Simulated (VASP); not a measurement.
# NbS2F (P4/mmm) in VASP: single point with PBE

Aim: the single point of NbS2F with PBE.

All numbers are computed with VASP 6.6.1; they aren't measurements. Logs are shortened: lines on timing, memory, paths and dates and some standing lists are left out, and cuts for length are marked.

## Step 1: The cell of the first run

Symmetry: P4/mmm, No. 123, tetragonal system. Conventional cell: a = 3.650 Å, b = 3.650 Å, c = 4.144 Å, α = 90.00°, β = 90.00°, γ = 90.00°. Nb (site symmetry 4/mmm) has 4 F at 2.58 Å and 8 S at 2.76 Å within 3.4 Å. Within 3.4 Å of S (site symmetry mmm) lie 4 S at 2.58 Å and 4 Nb at 2.76 Å and 4 F at 2.76 Å. F (site symmetry 4/mmm) has 4 Nb at 2.58 Å and 8 S at 2.76 Å within 3.4 Å.

The cell was generated, and may not be a known phase.

## Step 2: Single point, PBE

INCAR reads:

```
PREC = Accurate
ENCUT = 600
EDIFF = 1E-6
ISMEAR = 0
SIGMA = 0.15
LREAL = False
LASPH = True
NELM = 120
ALGO = Normal
ISIF = 2
LWAVE = False
LCHARG = False
GGA = PE
NBANDS = 24
GGA_COMPAT = False
```

KPOINTS reads:

```
regular mesh
0
Gamma
  4 4 4
```

POSCAR reads:

```
NbS2F
1.0
    3.6496234220      0.0000000000      0.0000000000
    0.0000000000      3.6496234220      0.0000000000
    0.0000000000      0.0000000000      4.1439542853
Nb S F
1 2 1
Direct
    0.5000000000      0.5000000000      0.0000000000
    0.0000000000      0.5000000000      0.5000000000
    0.5000000000      0.0000000000      0.5000000000
    0.0000000000      0.0000000000      0.0000000000
```

Potentials or basis: VASP PAW PBE potentials, release 64 (Nb_sv, S, F).

Run with:

```sh
$ cat potpaw_PBE.64/Nb_sv/POTCAR potpaw_PBE.64/S/POTCAR potpaw_PBE.64/F/POTCAR > POTCAR
$ mpirun -np 1 vasp_std > vasp.out
```

OUTCAR:

```text
PREC = Accurate
   ENCUT = 600
   EDIFF = 1E-6
   ISMEAR = 0
   LREAL = False
   LASPH = True
   NELM = 120
   ISIF = 2
   GGA = PE

 ion  position               nearest neighbor table
   1  0.500  0.500  0.000-   2 2.76   3 2.76   2 2.76   3 2.76   3 2.76   3 2.76   2 2.76   2 2.76

   2  0.000  0.500  0.500-   3 2.58   3 2.58   3 2.58   3 2.58   1 2.76   1 2.76   1 2.76   1 2.76

   3  0.500  0.000  0.500-   2 2.58   2 2.58   2 2.58   2 2.58   1 2.76   1 2.76   1 2.76   1 2.76

   4  0.000  0.000  0.000-

  LATTYP: Found a simple tetragonal cell.
 ALAT       =     3.6496234220
 C/A-ratio  =     1.1354470876

  Lattice vectors:

 A1 = (   3.6496234220,   0.0000000000,   0.0000000000)
 A2 = (   0.0000000000,   3.6496234220,   0.0000000000)
 A3 = (   0.0000000000,   0.0000000000,   4.1439542853)

Analysis of symmetry for initial positions (statically):
=====================================================================
 Subroutine PRICEL returns:
 Original cell was already a primitive cell.

 Routine SETGRP: Setting up the symmetry group for a
 simple tetragonal supercell.

 Subroutine GETGRP returns: Found 16 space group operations
 (whereof 16 operations were pure point group operations)
 out of a pool of 16 trial point group operations.

The static configuration has the point symmetry D_4h.

Analysis of symmetry for dynamics (positions and initial velocities):
=====================================================================
 Subroutine PRICEL returns:
 Original cell was already a primitive cell.

 Routine SETGRP: Setting up the symmetry group for a
 simple tetragonal supercell.

 Subroutine GETGRP returns: Found 16 space group operations
 (whereof 16 operations were pure point group operations)
 out of a pool of 16 trial point group operations.

The dynamic configuration has the point symmetry D_4h.

 Subroutine INISYM returns: Found 16 space group operations
 (whereof 16 operations are pure point group operations),
 and found     1 'primitive' translations

----------------------------------------------------------------------------------------

                                     Primitive cell

  volume of cell :      55.1964

  direct lattice vectors                    reciprocal lattice vectors
     3.649623422  0.000000000  0.000000000     0.274000872  0.000000000  0.000000000
     0.000000000  3.649623422  0.000000000     0.000000000  0.274000872  0.000000000
     0.000000000  0.000000000  4.143954285     0.000000000  0.000000000  0.241315403

  length of vectors
     3.649623422  3.649623422  4.143954285     0.274000872  0.274000872  0.241315403

  position of ions in fractional coordinates (direct lattice)
     0.500000000  0.500000000  0.000000000
     0.000000000  0.500000000  0.500000000
     0.500000000  0.000000000  0.500000000
     0.000000000  0.000000000  0.000000000

  ion indices of the primitive-cell ions
   primitive index   ion index
                 1           1
                 2           2
                 3           3
                 4           4

----------------------------------------------------------------------------------------

 KPOINTS: regular mesh

Automatic generation of k-mesh.
 Grid dimensions read from file:
 generate k-points for:    4    4    4

 Generating k-lattice:

  Cartesian coordinates                     Fractional coordinates (reciprocal lattice)
     0.068500218  0.000000000  0.000000000     0.250000000  0.000000000  0.000000000
     0.000000000  0.068500218  0.000000000     0.000000000  0.250000000  0.000000000
     0.000000000  0.000000000  0.060328851     0.000000000  0.000000000  0.250000000

  Length of vectors
     0.068500218  0.068500218  0.060328851

  Shift w.r.t. Gamma in fractional coordinates (k-lattice)
     0.000000000  0.000000000  0.000000000

 Subroutine IBZKPT returns following result:
 ===========================================

 Found     18 irreducible k-points:

 Following reciprocal coordinates:
            Coordinates               Weight
  0.000000  0.000000  0.000000      1.000000
  0.250000  0.000000  0.000000      4.000000
  0.500000  0.000000  0.000000      2.000000
  0.250000  0.250000  0.000000      4.000000
  0.500000  0.250000  0.000000      4.000000
  0.500000  0.500000  0.000000      1.000000
[... 10 lines left out ...]
  0.500000  0.250000  0.500000      4.000000
  0.500000  0.500000  0.500000      1.000000
   k-points           NKPTS =     18   k-points in BZ     NKDIM =     18   number of bands    NBANDS=     24
   number of dos      NEDOS =    301   number of ions     NIONS =      4
   total plane-waves  NPLWV =  32400
   dimension x,y,z NGX =    30 NGY =   30 NGZ =   36
   dimension x,y,z NGXF=    60 NGYF=   60 NGZF=   72
   ions per type =               1   2   1
   NGX,Y,Z   is equivalent  to a cutoff of  13.67, 13.67, 14.44 a.u.
   NGXF,Y,Z  is equivalent  to a cutoff of  27.33, 27.33, 28.88 a.u.
 SYSTEM =  unknown system
   PREC   = accura    normal or accurate (medium, high low for compatibility)
   ISTART =      0    job   : 0-new  1-cont  2-samecut
   ICHARG =      2    charge: 1-file 2-atom 10-const
   ISPIN  =      1    spin polarized calculation?
   LNONCOLLINEAR =      F non collinear calculations
   LSORBIT =      F    spin-orbit coupling
   LASPH  =      T    aspherical Exc in radial PAW
   ENCUT  =  600.0 eV  44.10 Ry    6.64 a.u.   7.29  7.29  8.28*2*pi/ulx,y,z
   NELM   =    120;   NELMIN=  2; NELMDL= -5     # of ELM steps
   EDIFF  = 0.1E-05   stopping-criterion for ELM
   LREAL  =      F    real-space projection
   EDIFFG = 0.1E-04   stopping-criterion for IOM
   NSW    =      0    number of steps for IOM
   IBRION =     -1    ionic relax: 0-MD 1-quasi-New 2-CG
   NFREE  =      0    steps in history (QN), initial steepest desc. (CG)
   ISIF   =      2    stress and relaxation
   ISYM   =      2    0-nonsym 1-usesym 2-fastsym
   POTIM  = 0.5000    time-step for ionic-motion
   TEBEG  =    0.0;   TEEND  =   0.0 temperature during run
   PSTRESS=    0.0 pullay stress
   NELECT =      32.0000    total number of electrons
   NUPDOWN=      -1.0000    fix difference up-down
   EMIN   =  10.00;   EMAX   =-10.00  energy-range for DOS
   EFERMI =   0.00;   METHOD = LEGACY
   ISMEAR =     0;   SIGMA  =   0.15  broadening in eV -4-tet -1-fermi 0-gaus
   EFERMI_NEDOS =   21; number of points for ismear=-14 and -15
   IALGO  =     38    algorithm
   IMIX   =      4    mixing-type and parameters
     AMIX     =   0.40;   BMIX     =  1.00
     AMIX_MAG =   1.60;   BMIX_MAG =  1.00
  volume/ion in A,a.u.               =      13.80        93.12
  Fermi-wavevector in a.u.,A,eV,Ry     =   1.365069  2.579606 25.353262  1.863412
  Thomas-Fermi vector in A             =   2.491329
   LORBIT       =      0    0 simple, 1 ext, 2 COOP (PROOUT), +10 PAW based schemes
   GGA     = PE    functional components
   LHFCALC =     F    Hartree Fock is set to
   AEXX    =    0.0000 exact exchange contribution
   IVDW    =     0    specifies the selected vdW correction
   LEPSILON=     F    determine dielectric tensor
   LRPA    =     F    only Hartree local field effects (RPA)
 non-spin polarized calculation
 Gauss-broadening in eV      SIGMA  =   0.15
  energy-cutoff  :      600.00
  volume of cell :       55.20
 maximum number of plane-waves:      1860
 NGX is ok and might be reduce to    30
   NGX = 15   NGY = 15   NGZ = 17

 number of electron      31.9999993 magnetization

 Free energy of the ion-electron system (eV)
  ---------------------------------------------------
  ext. energy  EPLUGINS =         0.00000000
  ---------------------------------------------------
  free energy    TOTEN  =       -21.77313108 eV

  energy without entropy =      -21.73522559  energy(sigma->0) =      -21.75417834

 E-fermi :   9.5014     XC(G=0): -11.7589

 val. band max:        9.4701686977   @ k =   0.2500   0.2500   0.5000
 cond. band min:       9.5202597679   @ k =   0.2500   0.0000   0.5000
 fundamental gap:      0.0500910702
 Fermi energy:         9.5014172532

 k-point     1 :       0.0000    0.0000    0.0000
  band No.  band energies     occupation
      1     -46.8031      2.00000
      2     -22.8626      2.00000
      3     -22.8626      2.00000
      4     -22.6551      2.00000
      5     -14.3859      2.00000
      6      -6.6946      2.00000
[... 16 lines left out ...]
     23      16.7429      0.00000
     24      17.7370      0.00000

 k-point     2 :       0.2500    0.0000    0.0000
  band No.  band energies     occupation
      1     -46.8007      2.00000
      2     -22.9184      2.00000
      3     -22.8579      2.00000
      4     -22.6495      2.00000
      5     -14.3133      2.00000
      6      -6.1841      2.00000
[... 16 lines left out ...]
     23      17.3457      0.00000
     24      19.8136      0.00000

 k-point     3 :       0.5000    0.0000    0.0000
  band No.  band energies     occupation
      1     -46.7982      2.00000
      2     -22.9735      2.00000
      3     -22.8532      2.00000
      4     -22.6438      2.00000
      5     -14.2411      2.00000
      6      -4.9875      2.00000
[... 16 lines left out ...]
     23      16.3019      0.00000
     24      18.5430      0.00000
[... 352 lines left out ...]
 k-point    17 :       0.5000    0.2500    0.5000
  band No.  band energies     occupation
      1     -46.7949      2.00000
      2     -22.9529      2.00000
      3     -22.8950      2.00000
      4     -22.6714      2.00000
      5     -14.2482      2.00000
      6      -4.4711      2.00000
[... 16 lines left out ...]
     23      18.0963      0.00000
     24      20.0608      0.00000

 k-point    18 :       0.5000    0.5000    0.5000
  band No.  band energies     occupation
      1     -46.7926      2.00000
      2     -22.9392      2.00000
      3     -22.9392      2.00000
      4     -22.6635      2.00000
      5     -14.2801      2.00000
      6      -4.0651      2.00000
[... 16 lines left out ...]
     23      17.4129      0.00000
     24      20.2850      0.00000

------------------------ aborting loop because EDIFF is reached ----------------------------------------

  FORCE on cell =-STRESS in cart. coord.  units (eV):
  Direction    XX          YY          ZZ          XY          YZ          ZX
  --------------------------------------------------------------------------------------
  -------------------------------------------------------------------------------------
  Total       -0.2085453     -0.2085453     -0.2034094      0.0000000     -0.0000000     -0.0000000
  in kB       -6.0534085     -6.0534085     -5.9043278      0.0000000     -0.0000000     -0.0000000
  external PRESSURE =      -6.0037149 kB  Pullay stress =       0.0000000 kB

 VOLUME and BASIS-vectors are now :
 -----------------------------------------------------------------------------
  energy-cutoff  :      600.00
  volume of cell :       55.20
      direct lattice vectors                 reciprocal lattice vectors
     3.649623422  0.000000000  0.000000000     0.274000872  0.000000000  0.000000000
     0.000000000  3.649623422  0.000000000     0.000000000  0.274000872  0.000000000
     0.000000000  0.000000000  4.143954285     0.000000000  0.000000000  0.241315403

 POSITION                                       TOTAL-FORCE (eV/Angst)
 -----------------------------------------------------------------------------------
      1.82481      1.82481      0.00000         0.000000      0.000000      0.000000
      0.00000      1.82481      2.07198         0.000000      0.000000      0.000000
      1.82481      0.00000      2.07198         0.000000      0.000000      0.000000
      0.00000      0.00000      0.00000         0.000000      0.000000      0.000000
 -----------------------------------------------------------------------------------
    total drift:                                0.000000      0.000000     -0.000000

  FREE ENERGIE OF THE ION-ELECTRON SYSTEM (eV)
  ---------------------------------------------------
  free  energy   TOTEN  =       -21.7731310807 eV

  energy  without entropy=      -21.7352255941  energy(sigma->0) =      -21.75417834
```

Run time: 45 s. Hardware: 1 thread of Intel Xeon (Emerald Rapids), shared host; peak memory 0.19 GiB.

What came out:

- Free energy: -21.7731 eV
- Pressure: -0.6 GPa
- Band gap on the k mesh: zero (bands 16 and 17 overlap by 1.64 eV)

Levels at points of the mesh, in eV from the Fermi level:
| k point | band 13 | band 14 | band 15 | band 16 | band 17 | band 18 | band 19 | band 20 |
| --- | --- | --- | --- | --- | --- | --- | --- | --- |
| (0.00, 0.00, 0.00) | -2.51 | -1.55 | -1.31 | -1.04 | -0.76 | -0.76 | 0.23 | 1.57 |
| (0.50, 0.00, 0.00) | -3.46 | -3.10 | -2.20 | -2.06 | -0.51 | 0.44 | 1.88 | 2.06 |
| (0.50, 0.50, 0.00) | -5.03 | -5.03 | 0.34 | 0.48 | 1.63 | 3.51 | 3.84 | 3.84 |
| (0.00, 0.00, 0.50) | -4.78 | -4.47 | -0.27 | 0.41 | 0.56 | 0.56 | 3.02 | 3.47 |
| (0.50, 0.00, 0.50) | -3.18 | -2.85 | -2.74 | -1.38 | -0.24 | 0.86 | 1.60 | 1.99 |
| (0.50, 0.50, 0.50) | -2.13 | -2.13 | -0.36 | -0.36 | 0.79 | 0.79 | 0.91 | 2.95 |

Caveat: the k points lie up to 0.43 Å⁻¹ apart, too coarse for converged energies and pressures of a metal.

The gap in the log of VASP goes by the Fermi energy; the results here count the filled bands.